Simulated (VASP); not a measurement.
All values below come from HSEsol screened hybrid, VASP's PBE PAW potentials (set 64) (plane waves; VASP).

VASP input:

File KPOINTS:
```
Automatic mesh
0
Gamma
6 6 6
0 0 0
```

**KPOINTS_OPT**
```
named points and PBE's band edges
8
Reciprocal
  0.000000   0.000000   0.000000 1 ! GAMMA
 -0.500000  -0.500000   0.000000 1 ! X
  0.000000   0.000000   0.500000 1 ! L
 -0.500000  -0.250000   0.250000 1 ! W
 -0.375000   0.000000   0.375000 1 ! K
 -0.375000  -0.375000   0.250000 1 ! U
 -0.464290  -0.232140   0.267860 1 ! near an edge
 -0.464290  -0.464290   0.000000 1 ! near an edge
```

**INCAR**
```
SYSTEM = InAs
PREC = Accurate; ENCUT = 520; LREAL = .FALSE.
LASPH = .TRUE.; ISYM = 3
EDIFF = 1E-6; NELM = 60; ALGO = Normal
LMAXMIX = 4
ISMEAR = 0; SIGMA = 0.05
GGA = PS; LHFCALC = .TRUE.; AEXX = 0.25
HFSCREEN = 0.2; PRECFOCK = Fast
ISIF = 2
LWAVE = .FALSE.; LCHARG = .FALSE.
```

File POSCAR:
```
InAs
1
    0.0000000000     3.0945267078     3.0945267078
    3.0945267078     0.0000000000     3.0945267078
    3.0945267078     3.0945267078     0.0000000000
In As
1 1
Direct
  0.0000000000   0.0000000000   0.0000000000
  0.2500000000   0.2500000000   0.2500000000
```

POTCAR, in this order: In_d As (PBE.64 set). Program: vasp_std. Read from the step before: WAVECAR.

The resulting files:

### OUTCAR
```
 ion  position               nearest neighbor table
   1  0.000  0.000  0.000-   2 2.68   2 2.68   2 2.68   2 2.68
   2  0.250  0.250  0.250-   1 2.68   1 2.68   1 2.68   1 2.68
  LATTYP: Found a face centered cubic cell.
 ALAT       =     6.1890534156
 Subroutine PRICEL returns:
 Original cell was already a primitive cell.
 Subroutine GETGRP returns: Found 24 space group operations
The static configuration has the point symmetry T_d .
The dynamic configuration has the point symmetry T_d .
 Subroutine INISYM returns: Found 24 space group operations
 Subroutine IBZKPT returns following result:
 Found     16 irreducible k-points:

 Following reciprocal coordinates:
            Coordinates               Weight
  0.000000  0.000000  0.000000      1.000000
  0.166667  0.000000  0.000000      8.000000
  0.333333  0.000000  0.000000      8.000000
  0.500000  0.000000  0.000000      4.000000
  0.166667  0.166667  0.000000      6.000000
  0.333333  0.166667  0.000000     24.000000
  0.500000  0.166667  0.000000     24.000000
 -0.333333  0.166667  0.000000     24.000000
 -0.166667  0.166667  0.000000     12.000000
  0.333333  0.333333  0.000000      6.000000
  0.500000  0.333333  0.000000     24.000000
 -0.333333  0.333333  0.000000     12.000000
  0.500000  0.500000  0.000000      3.000000
  0.500000  0.333333  0.166667     24.000000
 -0.333333  0.333333  0.166667     24.000000
 -0.333333  0.500000  0.166667     12.000000
 Subroutine IBZKPT_HF returns following result:
   k-points           NKPTS =     16   k-points in BZ     NKDIM =    216   number of bands    NBANDS=     13
   number of dos      NEDOS =    301   number of ions     NIONS =      2
   total plane-waves  NPLWV =  46656
   dimension x,y,z NGX =    36 NGY =   36 NGZ =   36
   dimension x,y,z NGXF=    72 NGYF=   72 NGZF=   72
   ions per type =               1   1
   PREC   = accura    normal or accurate (medium, high low for compatibility)
...
```

OSZICAR:
```
       N       E                     dE             d eps       ncg     rms          rms(c)
DAV:   1    -0.972215662968E+01   -0.97222E+01   -0.46225E-01   481   0.700E+00    0.360E+00
DAV:   2    -0.972888553502E+01   -0.67289E-02   -0.30503E-02   594   0.117E+00    0.347E+00
DAV:   3    -0.972845351580E+01    0.43202E-03   -0.80457E-04   531   0.270E-01    0.227E+00
DAV:   4    -0.972817884104E+01    0.27467E-03   -0.13350E-04   583   0.120E-01    0.142E+00
DAV:   5    -0.972808594491E+01    0.92896E-04   -0.42349E-05   528   0.670E-02    0.866E-01
DAV:   6    -0.972805846583E+01    0.27479E-04   -0.14401E-05   481   0.401E-02    0.521E-01
DAV:   7    -0.972804975041E+01    0.87154E-05   -0.41097E-06   466   0.228E-02    0.314E-01
DAV:   8    -0.972804755537E+01    0.21950E-05   -0.14668E-06   406   0.124E-02    0.189E-01
DAV:   9    -0.972804683974E+01    0.71563E-06   -0.50911E-07   273   0.683E-03
   1 F= -.97280468E+01 E0= -.97278390E+01  d E =-.415667E-03
       N       E                     dE             ncg
```

**OUTCAR**
```
------------------------ aborting loop because EDIFF is reached ----------------------------------------
  FORCE on cell =-STRESS in cart. coord.  units (eV):
  Direction    XX          YY          ZZ          XY          YZ          ZX
  --------------------------------------------------------------------------------------
  Total       -1.4186622     -1.4186622     -1.4186622      0.0000000      0.0000000     -0.0000000
  in kB      -38.3510162    -38.3510162    -38.3510162      0.0000000      0.0000000     -0.0000000
  external PRESSURE =     -38.3510162 kB  Pullay stress =       0.0000000 kB
  volume of cell :       59.27
      direct lattice vectors                 reciprocal lattice vectors
     0.000000000  3.094526708  3.094526708    -0.161575597  0.161575597  0.161575597
     3.094526708  0.000000000  3.094526708     0.161575597 -0.161575597  0.161575597
     3.094526708  3.094526708  0.000000000     0.161575597  0.161575597 -0.161575597
  FREE ENERGIE OF THE ION-ELECTRON SYSTEM (eV)
  ---------------------------------------------------
  free  energy   TOTEN  =        -9.7280468397 eV

  energy  without entropy=       -9.7276311729  energy(sigma->0) =       -9.72783901

  exchange ACFDT corr.  =         0.00000000  see jH, gK, PRB 81, 115126
```
(Selected blocks of OUTCAR.)

**OUTCAR**
```
 val. band max:        3.3394623387   @ k =   0.0000   0.0000   0.0000

 cond. band min:       4.7213713532   @ k =   0.5000   0.0000   0.0000


 Fermi energy:         3.3605240391

 k-point     1 :       0.0000    0.0000    0.0000
  band No.  band energies     occupation
      1     -12.6654      2.00000
      2     -12.6654      2.00000
      3     -12.6654      2.00000
      4     -12.5575      2.00000
      5     -12.5575      2.00000
      6      -9.2983      2.00000
      7       3.3357      1.51713
      8       3.3357      1.51712
      9       3.3357      1.51711
     10       3.3395      1.44863
     11       7.9178      0.00000
     12       7.9178      0.00000
     13       7.9178      0.00000

 k-point     2 :       0.1667    0.0000    0.0000
  band No.  band energies     occupation
      1     -12.6881      2.00000
      2     -12.6576      2.00000
      3     -12.6576      2.00000
      4     -12.5574      2.00000
      5     -12.5574      2.00000
      6      -9.0255      2.00000
      7       0.7524      2.00000
      8       3.0320      2.00000
      9       3.0320      2.00000
     10       4.9289      0.00000
     11       8.2171      0.00000
     12       8.3584      0.00000
     13       8.3584      0.00000

 k-point     3 :       0.3333    0.0000    0.0000
  band No.  band energies     occupation
      1     -12.7313      2.00000
      2     -12.6446      2.00000
      3     -12.6446      2.00000
      4     -12.5548      2.00000
      5     -12.5548      2.00000
      6      -8.3499      2.00000
      7      -1.5775      2.00000
      8       2.5534      2.00000
      9       2.5534      2.00000
     10       4.8761      0.00000
     11       8.7319      0.00000
     12       8.7319      0.00000
     13      10.0470      0.00000

 k-point     4 :       0.5000    0.0000    0.0000
  band No.  band energies     occupation
      1     -12.7519      2.00000
      2     -12.6396      2.00000
      3     -12.6396      2.00000
...
```

Unless said otherwise, spin-orbit coupling is left out, though it shifts the bands of the heavy elements here.

The compound is InAs in the zinc blende structure. It was relaxed first with PBE, which changed the volume by +7 %; the negative pressure shows that HSEsol prefers a smaller cell.

The log's "val. band max" and "cond. band min" don't bound a gap here. The 18 electrons would fill nine bands, but at Γ bands 7 to 10 lie almost together (3.3357 and 3.3395 eV) and the smearing fills all four partly, so band 10 is counted as valence. At this lattice constant and level the gap is practically zero.
